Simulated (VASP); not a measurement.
Given:

```
CELL_PARAMETERS angstrom
      0.00000     2.91493     2.91493
      2.91493     0.00000     2.91493
      2.91493     2.91493     0.00000
ATOMIC_POSITIONS crystal
  Hg 0.00000 0.00000 0.00000
  S  0.25000 0.25000 0.25000
```

Level of theory: LDA (Ceperley-Alder, Perdew-Zunger), VASP's LDA PAW potentials (set 64) (plane waves; VASP). Numerical set-up: 530 eV cut-off, 10×10×10 Γ-centred mesh, first-order Methfessel-Paxton smearing of 0.10 eV, potentials Hg S.

Finite-difference elastic constants of metals are sensitive to mesh and smearing; shear constants can be off by tens of GPa.

### Question
Give the elastic stiffness tensor with the ions relaxed (GPa, in the frame of the cell).

### Answer

|  | xx | yy | zz | yz | xz | xy |
|---|---|---|---|---|---|---|
| xx | 78.3 | 61.8 | 61.8 | 0.0 | 0.0 | 0.0 |
| yy | 61.8 | 78.3 | 61.8 | 0.0 | 0.0 | 0.0 |
| zz | 61.8 | 61.8 | 78.3 | 0.0 | 0.0 | 0.0 |
| yz | 0.0 | 0.0 | 0.0 | 25.0 | 0.0 | 0.0 |
| xz | 0.0 | 0.0 | 0.0 | 0.0 | 25.0 | 0.0 |
| xy | 0.0 | 0.0 | 0.0 | 0.0 | 0.0 | 25.0 |

### Question
Estimate the Hill bulk modulus, Hill shear modulus, Young's modulus, Poisson's ratio.

### Answer

```json
{
 "hill_bulk_modulus": "67.3 GPa",
 "hill_shear_modulus": "16.1 GPa",
 "Young's modulus": "44.6 GPa",
 "Poisson's ratio": "0.389"
}
```

The compound is HgS in the zinc blende structure, metacinnabar; cinnabar is the stable form. It was relaxed first.
